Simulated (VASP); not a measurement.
NiIrO2 (a cell with a defect):

```
CELL_PARAMETERS angstrom
3.55899 0.02409 0.00610
0.02409 3.52730 -0.03153
0.00610 -0.03153 3.56520
ATOMIC_POSITIONS crystal
Ni 0.51680 0.49750 0.51779
Ir 0.99336 0.98900 0.01783
O 0.99255 0.49939 0.01046
O 0.00747 0.98949 0.51763
```

The cell was built by a generator and needn't be a form met in nature.

Base run:

```yaml
Program: VASP 6.6.1
Functional: PBE
Potentials_or_basis: VASP PAW PBE potentials, release 64 (Ni, Ir, O)
Cutoff: 520 eV
k_mesh: 5 × 5 × 5
Occupations: fermi-dirac, width 0.1 eV
Spin: collinear spin, twin_end start
Starting_moments: "[0.96, -0.0, 0.01, 0.04] μB"
Hubbard_terms: Ni d U = 1.32 eV
```

Its results: band gap on the k mesh none (metal or under the smearing width); pressure 52.5 GPa; largest force 3.137 eV/Å.

Question: The run is repeated on the same cell with these changes: spin from collinear spin, twin_end start to no spin polarisation; further incar settings from ALGO = Normal; EDIFF = 1e-07; NBANDS = 28 to ALGO = Fast; EDIFF = 1e-06; NBANDS = 24. What comes out?

Answer: Band gap on the k mesh none (metal or under the smearing width); pressure 50.2 GPa; largest force 3.071 eV/Å.

Caveats: the pressure on the cell as given is tens of GPa; an odd number of electrons without spin polarisation forces a metal (some runs); a magnetic or distorted state may lie lower (some runs); U without spin polarisation on a metal has little footing (some runs).

Time and hardware: of two timed runs behind this (PBE+U single point; inputs of 4 atoms), the shorter took 82 s of wall time and the longer 4.8 min, on one MPI rank of Intel Xeon Platinum 8488C (Sapphire Rapids). Launch command: `mpirun -np 1 vasp_std > vasp.out`. The hosts were shared, so the times are rough.
